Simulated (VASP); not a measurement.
# A VASP study of Ca3FeRhO6 (PBEsol + U): structure first, properties next, part 4 of 9

Wanted: the relaxed cell of Ca3FeRhO6 and its properties. The start is a cell from a database of measured crystal structures.

VASP 6.6.1; PBEsol, DFT+U (Fe d 3 eV, Rh d 3 eV), spin-polarised from a ferromagnetic start; plane waves and PAW (Ca_sv, Fe, Rh_pv, O).

Still holding for the runs below: The magnetic state follows from one typed start and may not be the lowest.

So far, gap on the k-mesh (eV): step 2 (full relaxation (PBEsol + U)) 1.33; step 3 (second relaxation) 1.33. The relaxed cell has a = 9.106, c = 10.707 Å (conventional setting).

## (4) Density, ELF and potential (PBEsol + U)

A single point on the relaxed cell gives a clean self-consistent state, with density, ELF and potential written out.

INCAR reads:

```
SYSTEM = Ca3FeRhO6
PREC = Accurate
ENCUT = 520
EDIFF = 1E-06
NELM = 100
ISMEAR = 0
SIGMA = 0.05
LREAL = Auto
ALGO = Fast
GGA = PS
NBANDS = 127
ISPIN = 2
MAGMOM = 0 0 0 0 0 0 3 3 0.6 0.6 0 0 0 0 0 0 0 0 0 0 0 0
LDAU = .TRUE.
LDAUTYPE = 2
LDAUL = -1 2 2 -1
LDAUU = 0 3 3 0
LDAUJ = 0 0 0 0
LDAUPRINT = 1
LASPH = .TRUE.
LMAXMIX = 4
LORBIT = 11
LWAVE = .FALSE.
LCHARG = .TRUE.
ISIF = 2
LELF = .TRUE.
LVHAR = .TRUE.
```

POSCAR reads:

```
Ca3FeRhO6
1.0
    4.5530437484      2.6287010338      3.5690670341
   -4.5530437484      2.6287010338      3.5690670341
    0.0000000000     -5.2574020675      3.5690670341
Ca Fe Rh O
6 2 2 12
Direct
    0.6187243910      0.8812756090      0.2500000000
    0.2500000000      0.6187243910      0.8812756090
    0.8812756090      0.2500000000      0.6187243910
    0.3812756090      0.1187243910      0.7500000000
    0.7500000000      0.3812756090      0.1187243910
    0.1187243910      0.7500000000      0.3812756090
    0.2500000000      0.2500000000      0.2500000000
    0.7500000000      0.7500000000      0.7500000000
    0.0000000000      0.0000000000      0.0000000000
    0.5000000000      0.5000000000      0.5000000000
    0.2992439191      0.9623634048      0.0994323076
    0.0994323076      0.2992439191      0.9623634048
    0.9623634048      0.0994323076      0.2992439191
    0.4005676924      0.5376365952      0.2007560809
    0.5376365952      0.2007560809      0.4005676924
    0.2007560809      0.4005676924      0.5376365952
    0.7007560809      0.0376365952      0.9005676924
    0.9005676924      0.7007560809      0.0376365952
    0.0376365952      0.9005676924      0.7007560809
    0.5994323076      0.4623634048      0.7992439191
    0.4623634048      0.7992439191      0.5994323076
    0.7992439191      0.5994323076      0.4623634048
```

KPOINTS reads:

```
Automatic mesh
0
Gamma
4 4 4
0 0 0
```

Potentials, in the order of the species: Ca_sv, Fe, Rh_pv and O (PBE family, release 64).

Started as:

```bash
$ mpirun -np 8 vasp_std
```

Output:

```text
[banner, memory and clock lines left out]
running    8 mpi-ranks, on    1 nodes
 distrk:  each k-point on    8 cores,    1 groups
 distr:  one band on    1 cores,    8 groups

 POSCAR found type information on POSCAR CaFeRhO
 POSCAR found :  4 types and      22 ions
 [... a notice as in an earlier step ...]

 [... a notice as in an earlier step ...]

 LDA part: xc-table for (Slater+PW92), standard interpolation
|                                                                             |
|           W    W    AA    RRRRR   N    N  II  N    N   GGGG   !!!           |
|           W    W   A  A   R    R  NN   N  II  NN   N  G    G  !!!           |
|           W    W  A    A  R    R  N N  N  II  N N  N  G       !!!           |
|           W WW W  AAAAAA  RRRRR   N  N N  II  N  N N  G  GGG   !            |
|           WW  WW  A    A  R   R   N   NN  II  N   NN  G    G                |
|           W    W  A    A  R    R  N    N  II  N    N   GGGG   !!!           |
|                                                                             |
|     The number of bands has been changed from the values supplied in        |
|     The orbitals not found in the WAVECAR file will be initialized with     |
|     random numbers, which is usually adequate. For correlated               |
|     calculations, however, you should redo the groundstate calculation.     |
|     I found NBANDS = 127. Now, NBANDS = 128.                                |
|                                                                             |

 POSCAR, INCAR and KPOINTS ok, starting setup
 FFT: planning ... GRIDC
 FFT: planning ... GRID_SOFT
 FFT: planning ... GRID
 WAVECAR not read
 entering main loop
       N       E                     dE             d eps       ncg     rms          rms(c)
DAV:   1     0.227415746951E+04    0.22742E+04   -0.86684E+04  6664   0.149E+03
DAV:   2     0.124701287875E+03   -0.21495E+04   -0.20045E+04  6728   0.468E+02
DAV:   3    -0.156797188711E+03   -0.28150E+03   -0.26565E+03  8312   0.167E+02
DAV:   4    -0.173843069451E+03   -0.17046E+02   -0.16747E+02  9536   0.428E+01
DAV:   5    -0.175320189303E+03   -0.14771E+01   -0.14715E+01 12496   0.995E+00    0.583E+01
RMM:   6    -0.155193319373E+03    0.20127E+02   -0.18305E+02  8721   0.415E+01    0.870E+01
RMM:   7    -0.150410742632E+03    0.47826E+01   -0.37883E+01  8221   0.198E+01    0.310E+01
RMM:   8    -0.149629134925E+03    0.78161E+00   -0.55333E+00  9199   0.677E+00    0.189E+01
RMM:   9    -0.150112273964E+03   -0.48314E+00   -0.39326E+00 10176   0.489E+00    0.143E+01
RMM:  10    -0.149669683650E+03    0.44259E+00   -0.12133E+00 10100   0.375E+00    0.331E+00
RMM:  11    -0.149639289782E+03    0.30394E-01   -0.41974E-01 11244   0.156E+00    0.898E-01
RMM:  12    -0.149662354455E+03   -0.23065E-01   -0.17111E-01 12711   0.740E-01    0.504E-01
RMM:  13    -0.149672164798E+03   -0.98103E-02   -0.81026E-02 12756   0.466E-01    0.347E-01
RMM:  14    -0.149677206681E+03   -0.50419E-02   -0.43793E-02 12736   0.321E-01    0.233E-01
RMM:  15    -0.149679368437E+03   -0.21618E-02   -0.19223E-02 12792   0.242E-01    0.147E-01
RMM:  16    -0.149680503671E+03   -0.11352E-02   -0.11737E-02 12977   0.188E-01    0.378E-02
RMM:  17    -0.149681181715E+03   -0.67804E-03   -0.66807E-03 13076   0.137E-01    0.323E-02
RMM:  18    -0.149681578124E+03   -0.39641E-03   -0.39514E-03 12890   0.106E-01    0.261E-02
RMM:  19    -0.149681819449E+03   -0.24133E-03   -0.24148E-03 12690   0.843E-02    0.130E-02
RMM:  20    -0.149681978285E+03   -0.15884E-03   -0.15616E-03 12691   0.677E-02    0.800E-03
RMM:  21    -0.149682081450E+03   -0.10316E-03   -0.10430E-03 12270   0.553E-02    0.104E-02
RMM:  22    -0.149682151779E+03   -0.70329E-04   -0.70080E-04 12172   0.458E-02    0.792E-03
RMM:  23    -0.149682201439E+03   -0.49660E-04   -0.49079E-04 12020   0.382E-02    0.502E-03
WARNING in EDDRMM: call to ZHEGV failed, returncode =   6  3      8
RMM:  24    -0.149682236423E+03   -0.34984E-04   -0.33407E-04 11879   0.324E-02    0.275E-03
RMM:  25    -0.149682259172E+03   -0.22749E-04   -0.24035E-04 11459   0.274E-02    0.481E-03
RMM:  26    -0.149682276341E+03   -0.17169E-04   -0.16993E-04 11115   0.233E-02    0.363E-03
RMM:  27    -0.149682288928E+03   -0.12587E-04   -0.12567E-04 10661   0.202E-02    0.436E-03
RMM:  28    -0.149682298174E+03   -0.92463E-05   -0.89838E-05 10563   0.176E-02    0.272E-03
RMM:  29    -0.149682305635E+03   -0.74609E-05   -0.68767E-05 10210   0.155E-02    0.726E-04
RMM:  30    -0.149682310590E+03   -0.49544E-05   -0.50333E-05  9726   0.133E-02    0.839E-04
RMM:  31    -0.149682314061E+03   -0.34712E-05   -0.37400E-05  9381   0.116E-02    0.231E-03
RMM:  32    -0.149682316912E+03   -0.28509E-05   -0.28578E-05  9096   0.102E-02    0.236E-03
RMM:  33    -0.149682318951E+03   -0.20397E-05   -0.22004E-05  8560   0.888E-03    0.377E-03
RMM:  34    -0.149682320641E+03   -0.16892E-05   -0.16905E-05  8274   0.787E-03    0.384E-03
 num prob RMM:  35    -0.149682321895E+03   -0.12543E-05   -0.12638E-05  7756   0.681E-03    0.410E-03
WARNING in EDDRMM: call to ZHEGV failed, returncode =   6  3     10
RMM:  36    -0.149682322925E+03   -0.10301E-05   -0.10138E-05  7497   0.607E-03    0.395E-03
WARNING in EDDRMM: call to ZHEGV failed, returncode =   6  3     10
RMM:  37    -0.149682323696E+03   -0.77116E-06   -0.78304E-06  7017   0.535E-03
   1 F= -.14968232E+03 E0= -.14968232E+03  d E =-.454693E-19  mag=    10.0000
```

The job ended after 5.9 min (8 MPI ranks of Intel Xeon 6975P-C (Granite Rapids), shared host; peak memory 1.8 GiB; 40 min of CPU time).

OUTCAR, selected parts (step 4):

```text
 Found     13 irreducible k-points:

   k-points           NKPTS =     13   k-points in BZ     NKDIM =     13   number of bands    NBANDS=    128

   NELECT =     178.0000    total number of electrons

atom =   7  type =  2  l = 2

 onsite density matrix

spin component  1

  0.9769 -0.0000 -0.0000 -0.0088 -0.0000
 -0.0000  1.0177  0.0000 -0.0000 -0.0088
 -0.0000  0.0000  0.9788 -0.0000 -0.0000
 -0.0088 -0.0000 -0.0000  1.0177  0.0000
 -0.0000 -0.0088 -0.0000  0.0000  0.9769

spin component  2

  0.1345  0.0000 -0.0000 -0.0257  0.0000
  0.0000  0.2717 -0.0000  0.0000 -0.0257
 -0.0000 -0.0000  0.1209 -0.0000 -0.0000
 -0.0257  0.0000 -0.0000  0.2717  0.0000
  0.0000 -0.0257 -0.0000  0.0000  0.1345

 occupancies and eigenvectors

  o =  0.1209  v =  0.0000  0.0000  0.0000  0.0000  0.0000  0.0000  0.0000  1.0000  0.0000  0.0000      0.0000  0.0000  0.0000  0.0000  0.0000  0.0000  0.0000  0.0000  0.0000  0.0000
  o =  0.1298  v =  0.0000  0.0000  0.0000  0.0000  0.0000  0.0000  0.1783 -0.0000  0.0000  0.9840      0.0000  0.0000  0.0000  0.0000  0.0000  0.0000  0.0000  0.0000  0.0000  0.0000
  o =  0.1298  v =  0.0000  0.0000  0.0000  0.0000  0.0000 -0.9840  0.0000 -0.0000 -0.1783  0.0000      0.0000  0.0000  0.0000  0.0000  0.0000  0.0000  0.0000  0.0000  0.0000  0.0000
  o =  0.2763  v =  0.0000  0.0000  0.0000  0.0000  0.0000 -0.1783  0.0000  0.0000  0.9840 -0.0000      0.0000  0.0000  0.0000  0.0000  0.0000  0.0000  0.0000  0.0000  0.0000  0.0000
  o =  0.2763  v =  0.0000  0.0000  0.0000  0.0000  0.0000  0.0000  0.9840 -0.0000 -0.0000 -0.1783      0.0000  0.0000  0.0000  0.0000  0.0000  0.0000  0.0000  0.0000  0.0000  0.0000
  o =  0.9751  v =  0.0000 -0.2021 -0.0000  0.0000 -0.9794  0.0000  0.0000  0.0000  0.0000  0.0000      0.0000  0.0000  0.0000  0.0000  0.0000  0.0000  0.0000  0.0000  0.0000  0.0000
  o =  0.9751  v = -0.9794 -0.0000 -0.0000 -0.2021 -0.0000  0.0000  0.0000  0.0000  0.0000  0.0000      0.0000  0.0000  0.0000  0.0000  0.0000  0.0000  0.0000  0.0000  0.0000  0.0000
  o =  0.9788  v =  0.0000  0.0000 -1.0000  0.0000  0.0000  0.0000  0.0000  0.0000  0.0000  0.0000      0.0000  0.0000  0.0000  0.0000  0.0000  0.0000  0.0000  0.0000  0.0000  0.0000
  o =  1.0195  v =  0.2021 -0.0000 -0.0000 -0.9794 -0.0000  0.0000  0.0000  0.0000  0.0000  0.0000      0.0000  0.0000  0.0000  0.0000  0.0000  0.0000  0.0000  0.0000  0.0000  0.0000
  o =  1.0195  v =  0.0000  0.9794  0.0000 -0.0000 -0.2021  0.0000  0.0000  0.0000  0.0000  0.0000      0.0000  0.0000  0.0000  0.0000  0.0000  0.0000  0.0000  0.0000  0.0000  0.0000

atom =   8  type =  2  l = 2

 onsite density matrix

spin component  1

  0.9769 -0.0000 -0.0000 -0.0088 -0.0000
 -0.0000  1.0177  0.0000  0.0000 -0.0088
 -0.0000  0.0000  0.9788  0.0000 -0.0000
 -0.0088  0.0000  0.0000  1.0177  0.0000
 -0.0000 -0.0088 -0.0000  0.0000  0.9769

spin component  2

  0.1345  0.0000 -0.0000 -0.0257  0.0000
  0.0000  0.2717 -0.0000 -0.0000 -0.0257
 -0.0000 -0.0000  0.1209 -0.0000 -0.0000
 -0.0257 -0.0000 -0.0000  0.2717  0.0000
  0.0000 -0.0257 -0.0000  0.0000  0.1345

 occupancies and eigenvectors

  o =  0.1209  v =  0.0000  0.0000  0.0000  0.0000  0.0000  0.0000  0.0000  1.0000  0.0000  0.0000      0.0000  0.0000  0.0000  0.0000  0.0000  0.0000  0.0000  0.0000  0.0000  0.0000
  o =  0.1298  v =  0.0000  0.0000  0.0000  0.0000  0.0000 -0.0000  0.1783 -0.0000 -0.0000  0.9840      0.0000  0.0000  0.0000  0.0000  0.0000  0.0000  0.0000  0.0000  0.0000  0.0000
  o =  0.1298  v =  0.0000  0.0000  0.0000  0.0000  0.0000 -0.9840 -0.0000  0.0000 -0.1783 -0.0000      0.0000  0.0000  0.0000  0.0000  0.0000  0.0000  0.0000  0.0000  0.0000  0.0000
  o =  0.2763  v =  0.0000  0.0000  0.0000  0.0000  0.0000 -0.1783 -0.0001  0.0000  0.9840  0.0000      0.0000  0.0000  0.0000  0.0000  0.0000  0.0000  0.0000  0.0000  0.0000  0.0000
  o =  0.2763  v =  0.0000  0.0000  0.0000  0.0000  0.0000 -0.0000  0.9840 -0.0000  0.0001 -0.1783      0.0000  0.0000  0.0000  0.0000  0.0000  0.0000  0.0000  0.0000  0.0000  0.0000
  o =  0.9751  v =  0.0000 -0.2021 -0.0000  0.0000 -0.9794  0.0000  0.0000  0.0000  0.0000  0.0000      0.0000  0.0000  0.0000  0.0000  0.0000  0.0000  0.0000  0.0000  0.0000  0.0000
  o =  0.9751  v = -0.9794 -0.0000 -0.0000 -0.2021 -0.0000  0.0000  0.0000  0.0000  0.0000  0.0000      0.0000  0.0000  0.0000  0.0000  0.0000  0.0000  0.0000  0.0000  0.0000  0.0000
  o =  0.9788  v =  0.0000  0.0000 -1.0000  0.0000  0.0000  0.0000  0.0000  0.0000  0.0000  0.0000      0.0000  0.0000  0.0000  0.0000  0.0000  0.0000  0.0000  0.0000  0.0000  0.0000
  o =  1.0195  v =  0.2021 -0.0000 -0.0000 -0.9794 -0.0000  0.0000  0.0000  0.0000  0.0000  0.0000      0.0000  0.0000  0.0000  0.0000  0.0000  0.0000  0.0000  0.0000  0.0000  0.0000
  o =  1.0195  v =  0.0000 -0.9794 -0.0000 -0.0000  0.2021  0.0000  0.0000  0.0000  0.0000  0.0000      0.0000  0.0000  0.0000  0.0000  0.0000  0.0000  0.0000  0.0000  0.0000  0.0000

atom =   9  type =  3  l = 2

 onsite density matrix

spin component  1

spin component  2

 occupancies and eigenvectors

  o =  0.4419  v =  0.3369 -0.7167  0.0000 -0.4580 -0.4037  0.0000  0.0000  0.0000  0.0000  0.0000      0.0000  0.0000  0.0000  0.0000  0.0000  0.0000  0.0000  0.0000  0.0000  0.0000
[...]
o =  0.9054  v =  0.0000  0.0000  0.0000  0.0000  0.0000  0.4761 -0.4322 -0.0000  0.3348  0.6888      0.0000  0.0000  0.0000  0.0000  0.0000  0.0000  0.0000  0.0000  0.0000  0.0000
  o =  0.9210  v = -0.6990  0.3214 -0.0000  0.4161  0.4847  0.0000  0.0000  0.0000  0.0000  0.0000      0.0000  0.0000  0.0000  0.0000  0.0000  0.0000  0.0000  0.0000  0.0000  0.0000
  o =  0.9210  v =  0.4847 -0.4161  0.0000  0.3214  0.6990  0.0000  0.0000  0.0000  0.0000  0.0000      0.0000  0.0000  0.0000  0.0000  0.0000  0.0000  0.0000  0.0000  0.0000  0.0000
  o =  0.9324  v = -0.0000  0.0000  1.0000 -0.0000 -0.0000  0.0000  0.0000  0.0000  0.0000  0.0000      0.0000  0.0000  0.0000  0.0000  0.0000  0.0000  0.0000  0.0000  0.0000  0.0000

 E-fermi :   5.0073

 spin component 1
 k-point     1 :       0.0000    0.0000    0.0000
  band No.  band energies     occupation
    ...
     90       3.5253      1.00000
     91       3.5339      1.00000
     92       4.3928      1.00000
     93       4.5738      1.00000
     94       4.5738      1.00000
     95       7.7114      0.00000
     96       7.7114      0.00000
     97       7.8124      0.00000
     98       7.8124      0.00000
     99       8.2586      0.00000
    ...

 k-point     2 :       0.2500    0.0000   -0.0000
  band No.  band energies     occupation
    ...
     90       3.8937      1.00000
     91       3.9981      1.00000
     92       4.2956      1.00000
     93       4.5100      1.00000
     94       4.5140      1.00000
     95       7.7329      0.00000
     96       7.7420      0.00000
     97       7.8229      0.00000
     98       7.8531      0.00000
     99       8.7190      0.00000
    ...

 k-point     3 :       0.5000    0.0000   -0.0000
  band No.  band energies     occupation
    ...
     90       3.9700      1.00000
     91       4.2707      1.00000
     92       4.2707      1.00000
     93       4.3916      1.00000
     94       4.3916      1.00000
     95       7.7512      0.00000
     96       7.7512      0.00000
     97       7.8723      0.00000
     98       7.8723      0.00000
     99       9.4240      0.00000
    ...

 k-point     4 :       0.2500    0.2500   -0.0000
  band No.  band energies     occupation
    ...
     90       4.0807      1.00000
     91       4.2193      1.00000
     92       4.3007      1.00000
     93       4.3279      1.00000
     94       4.4092      1.00000
     95       7.7691      0.00000
     96       7.7848      0.00000
     97       7.8519      0.00000
     98       7.9051      0.00000
     99       9.1301      0.00000
    ...

  Total       -0.0562406     -0.0562406     -0.1214509      0.0000000     -0.0000000      0.0000000
  in kB       -0.3515695     -0.3515695     -0.7592110      0.0000000     -0.0000000      0.0000000
  external PRESSURE =      -0.4874500 kB  Pullay stress =       0.0000000 kB

 POSITION                                       TOTAL-FORCE (eV/Angst)
 -----------------------------------------------------------------------------------
     -1.19541      2.62870      6.24587        -0.003059     -0.000000     -0.000000
     -1.67882     -2.34960      6.24587         0.001530     -0.002650     -0.000000
      2.87423     -0.27910      6.24587         0.001530      0.002650     -0.000000
      1.19541     -2.62870      4.46133         0.003059      0.000000     -0.000000
      1.67882      2.34960      4.46133        -0.001530      0.002650     -0.000000
     -2.87423      0.27910      4.46133        -0.001530     -0.002650     -0.000000
      0.00000      0.00000      2.67680         0.000000     -0.000000     -0.000000
      0.00000      0.00000      8.03040        -0.000000      0.000000     -0.000000
      0.00000      0.00000      0.00000         0.000000     -0.000000     -0.000000
      0.00000      0.00000      5.35360        -0.000000      0.000000     -0.000000
     -3.01921      2.79363      4.85764         0.003356     -0.005806     -0.000971
     -0.90975     -4.01153      4.85764         0.003350      0.005809     -0.000971
      3.92896      1.21790      4.85764        -0.006706     -0.000003     -0.000971
     -0.62408      1.41080      4.06503        -0.006706      0.000003      0.000971
      1.53383     -0.16493      4.06503         0.003356      0.005806      0.000971
     -0.90975     -1.24587      4.06503         0.003350     -0.005809      0.000971
      3.01921     -2.79363      5.84956        -0.003356      0.005806      0.000971
      0.90975      4.01153      5.84956        -0.003350     -0.005809      0.000971
     -3.92896     -1.21790      5.84956         0.006706      0.000003      0.000971
      0.62408     -1.41080      6.64218         0.006706     -0.000003     -0.000971
     -1.53383      0.16493      6.64218        -0.003356     -0.005806     -0.000971
      0.90975      1.24587      6.64218        -0.003350      0.005809     -0.000971
 -----------------------------------------------------------------------------------
    total drift:                                0.000000     -0.000000      0.000000

  FREE ENERGIE OF THE ION-ELECTRON SYSTEM (eV)
  ---------------------------------------------------
  free  energy   TOTEN  =      -149.6823236960 eV

  energy  without entropy=     -149.6823236960  energy(sigma->0) =     -149.68232370

 total charge
# of ion       s       p       d       tot
------------------------------------------
    1        2.030   5.866   0.284   8.180
    2        2.030   5.866   0.284   8.180
    3        2.030   5.866   0.284   8.180
    4        2.030   5.866   0.284   8.180
    5        2.030   5.866   0.284   8.180
    6        2.030   5.866   0.284   8.180
    7        0.367   0.505   5.876   6.748
    8        0.367   0.505   5.876   6.748
    9        0.377   6.406   7.176  13.959
   10        0.377   6.406   7.176  13.959
   11        1.554   3.435   0.000   4.989
   12        1.554   3.435   0.000   4.989
   13        1.554   3.435   0.000   4.989
   14        1.554   3.435   0.000   4.989
   15        1.554   3.435   0.000   4.989
   16        1.554   3.435   0.000   4.989
   17        1.554   3.435   0.000   4.989
   18        1.554   3.435   0.000   4.989
   19        1.554   3.435   0.000   4.989
   20        1.554   3.435   0.000   4.989
   21        1.554   3.435   0.000   4.989
   22        1.554   3.435   0.000   4.989
--------------------------------------------------
tot         32.310  90.240  27.810 150.360

[... 13 parts as in an earlier step ...]

[... 9 further parts left out ...]
```

With spin, VASP writes an ELF for each channel.

This step gave:

- SCF cycles: 37
- bands: 128
- Fermi energy: 5.007 eV
- pressure: -0.04875 GPa
- gap on the k-mesh: 1.327 eV
- least direct gap on the k-mesh: 1.329 eV

Valence electrons inside each PAW sphere by angular momentum. Sphere charges, by row:

| atom | s (e) | p (e) | d (e) | tot (e) |
| --- | --- | --- | --- | --- |
| Ca1 | 2.03 | 5.866 | 0.284 | 8.18 |
| Ca2 | 2.03 | 5.866 | 0.284 | 8.18 |
| Ca3 | 2.03 | 5.866 | 0.284 | 8.18 |
| Ca4 | 2.03 | 5.866 | 0.284 | 8.18 |
| Ca5 | 2.03 | 5.866 | 0.284 | 8.18 |
| Ca6 | 2.03 | 5.866 | 0.284 | 8.18 |
| Fe7 | 0.367 | 0.505 | 5.876 | 6.748 |
| Fe8 | 0.367 | 0.505 | 5.876 | 6.748 |
| Rh9 | 0.377 | 6.406 | 7.176 | 13.96 |
| Rh10 | 0.377 | 6.406 | 7.176 | 13.96 |
| O11 | 1.554 | 3.435 | 0 | 4.989 |
| O12 | 1.554 | 3.435 | 0 | 4.989 |
| O13 | 1.554 | 3.435 | 0 | 4.989 |
| O14 | 1.554 | 3.435 | 0 | 4.989 |
| O15 | 1.554 | 3.435 | 0 | 4.989 |
| O16 | 1.554 | 3.435 | 0 | 4.989 |
| O17 | 1.554 | 3.435 | 0 | 4.989 |
| O18 | 1.554 | 3.435 | 0 | 4.989 |
| O19 | 1.554 | 3.435 | 0 | 4.989 |
| O20 | 1.554 | 3.435 | 0 | 4.989 |
| O21 | 1.554 | 3.435 | 0 | 4.989 |
| O22 | 1.554 | 3.435 | 0 | 4.989 |

Spin density in the ac plane at fractional y = 0.099, with atoms of Ca and O within 0.2 Å of it.

Values in e/Å³, 9 rows by 16 columns, each cell a mean:
```
0.01 0.00 0.00 0.00 0.00 0.00 0.00 0.00 0.00 0.01 0.04 0.10 0.03 0.00 0.00 0.02
0.00 0.00 0.00 0.00 0.00 0.00 0.00 0.00 0.00 0.00 0.01 0.03 0.02 0.00 0.00 0.00
0.00 0.00 0.00 0.00 0.00 0.00 0.00 0.00 0.00 0.00 0.00 0.00 0.00 0.00 0.00 0.00
0.00 0.00 0.00 0.00 0.00 0.00 0.00 0.00 0.00 0.00 0.00 0.00 0.00 0.00 0.00 0.00
0.00 0.00 0.00 0.00 0.00 0.00 0.00 0.00 0.01 0.01 0.01 0.00 0.00 0.00 0.00 0.00
0.07 0.01 0.00 0.03 0.04 0.02 0.00 0.01 0.01 0.01 0.01 0.00 0.00 0.01 0.03 0.05
0.13 0.01 0.02 0.09 0.11 0.05 0.01 0.00 0.00 0.00 0.00 0.00 0.00 0.02 0.06 0.12
0.01 0.00 0.01 0.03 0.02 0.01 0.00 0.00 0.00 0.00 0.00 0.00 0.00 0.00 0.00 0.00
0.01 0.02 0.00 0.00 0.00 0.00 0.00 0.00 0.00 0.00 0.01 0.01 0.01 0.00 0.01 0.01
```
Columns run along a (6.4 Å), rows up along c (6.4 Å). Atoms in or near the plane, at fractional coordinates: Ca at (0.38, 0.75), O at (0.96, 0.30).

(Continued in part 5 of 9.)

[Lines on the potential files, build, host, timing and source positions are cut from VASP's logs without a mark.]

[Logs are printed without paths, hosts, clocks, repeated set-up lines and the standing remarks that a program may print on its own settings, such as how far it seeks lower states.]

[Hosts, paths, dates, database ids (printed as entryN), source tags and the programs' standing remarks are cut or masked in the printed files.]

[A measured line is paired with the nearest computed mode of its activity, which favours agreement.]

[In band tables of VASP the shares of atoms and orbitals are scaled to a sum of 1 inside the atoms' spheres.]
